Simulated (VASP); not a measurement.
OSZICAR of a VASP run on KNbO$_{3}$:

**OSZICAR**
```
       N       E                     dE             d eps       ncg     rms          rms(c)
DAV:   1     0.714022309576E+03    0.71402E+03   -0.37673E+04   688   0.124E+03
DAV:   2    -0.148202551933E+02   -0.72884E+03   -0.71103E+03   768   0.431E+02
DAV:   3    -0.890688747313E+02   -0.74249E+02   -0.73583E+02   880   0.132E+02
DAV:   4    -0.934271268254E+02   -0.43583E+01   -0.43472E+01   904   0.318E+01
DAV:   5    -0.936926626769E+02   -0.26554E+00   -0.26546E+00   992   0.577E+00    0.276E+01
DAV:   6    -0.741141082290E+02    0.19579E+02   -0.10523E+02   792   0.531E+01    0.157E+01
DAV:   7    -0.740088134438E+02    0.10529E+00   -0.30444E+01   864   0.212E+01    0.897E+00
DAV:   8    -0.725651383946E+02    0.14437E+01   -0.24444E+00   848   0.105E+01    0.507E+00
DAV:   9    -0.735866308130E+02   -0.10215E+01   -0.37175E+00   816   0.110E+01    0.135E+01
DAV:  10    -0.721855339292E+02    0.14011E+01   -0.27408E+00   816   0.593E+00    0.269E+00
DAV:  11    -0.723065119033E+02   -0.12098E+00   -0.10984E+00   808   0.383E+00    0.218E+00
DAV:  12    -0.722329629404E+02    0.73549E-01   -0.10385E-01   824   0.167E+00    0.163E+00
DAV:  13    -0.721533701922E+02    0.79593E-01   -0.53207E-02   808   0.114E+00    0.989E-01
DAV:  14    -0.721160651446E+02    0.37305E-01   -0.15672E-02   768   0.750E-01    0.747E-01
DAV:  15    -0.721004425380E+02    0.15623E-01   -0.21783E-02   896   0.842E-01    0.502E-01
DAV:  16    -0.721031212347E+02   -0.26787E-02   -0.60850E-03   824   0.312E-01    0.587E-01
DAV:  17    -0.721018743538E+02    0.12469E-02   -0.42199E-04   744   0.966E-02    0.526E-01
DAV:  18    -0.720984861926E+02    0.33882E-02   -0.68372E-03   656   0.477E-01    0.339E-01
DAV:  19    -0.720986148874E+02   -0.12869E-03   -0.25739E-03   728   0.230E-01    0.320E-01
DAV:  20    -0.720983220409E+02    0.29285E-03   -0.18022E-03   664   0.259E-01    0.137E-01
DAV:  21    -0.720986490549E+02   -0.32701E-03   -0.79931E-04   720   0.134E-01    0.529E-02
DAV:  22    -0.720996080657E+02   -0.95901E-03   -0.22955E-04   544   0.872E-02    0.109E-01
DAV:  23    -0.721001151120E+02   -0.50705E-03   -0.14795E-04   480   0.891E-02    0.355E-02
DAV:  24    -0.721003030334E+02   -0.18792E-03   -0.47765E-05   464   0.399E-02    0.339E-02
DAV:  25    -0.721004211314E+02   -0.11810E-03   -0.21466E-05   392   0.251E-02    0.290E-02
DAV:  26    -0.721005685594E+02   -0.14743E-03   -0.50357E-05   448   0.344E-02    0.205E-02
DAV:  27    -0.721005809715E+02   -0.12412E-04   -0.11802E-05   432   0.246E-02
   1 F= -.72100581E+02 E0= -.72094421E+02  d E =-.123191E-01
```

### Question
Which electronic solver shows in the log?

### Answer
It is blocked Davidson (ALGO = Normal, or the opening steps of other solvers). The INCAR had ALGO = Normal.

### Question
Can the final energy be trusted as converged?

### Answer
Self-consistency was reached. It stopped with EDIFF = 1E-04, NELM = 100 (revPBE GGA, plane waves, VASP's PBE PAW potentials (set 64)).  The cell holds a wide vacuum, so values per volume refer to the whole cell.

The cell is a sheet with vacuum, built from a database entry that may be metastable or hypothetical.
